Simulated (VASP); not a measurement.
# BeSe (space group F-43m): computed properties

All values below come from SCAN meta-GGA, VASP's PBE PAW potentials (set 64) (plane waves; VASP 6.6.1).

```
Quantity                                                                                                          Result
---------------------------------------------  -------------------------------------------------------------------------
space group                                                                                                  F-43m (216)
cell                                           a = 5.153 Å, b = 5.153 Å, c = 5.153 Å, α = 90.00°, β = 90.00°, γ = 90.00°
volume per atom                                                                                            17.10 Å³/atom
band gap (over mesh and band path)                                                                               3.10 eV
smallest direct gap (over mesh and band path)                                                                    5.03 eV
Hill bulk modulus                                                                                               80.8 GPa
Hill shear modulus                                                                                              57.6 GPa
Poisson's ratio                                                                                                    0.212
band-edge character                                                                                     indirect, Γ to X
density                                                                                                       4.27 g/cm³
mean ε∞ (independent particles)                                                                                     5.75
optical Γ-point spectrum                                                                                   501 (×3) cm⁻¹
C11                                                                                                              137 GPa
C12                                                                                                             52.8 GPa
C44                                                                                                             71.3 GPa
```

```
BeSe
1.0
    0.00000     2.57627     2.57627
    2.57627     0.00000     2.57627
    2.57627     2.57627     0.00000
Be Se
1 1
Direct
  0.00000   0.00000   0.00000
  0.25000   0.25000   0.25000
```

The structure comes from a measured BeSe entry (F-43m) of the Crystallography Open Database, whose conditions weren't checked. It was relaxed first. Symmetry was kept, so distortions that lower it aren't found.
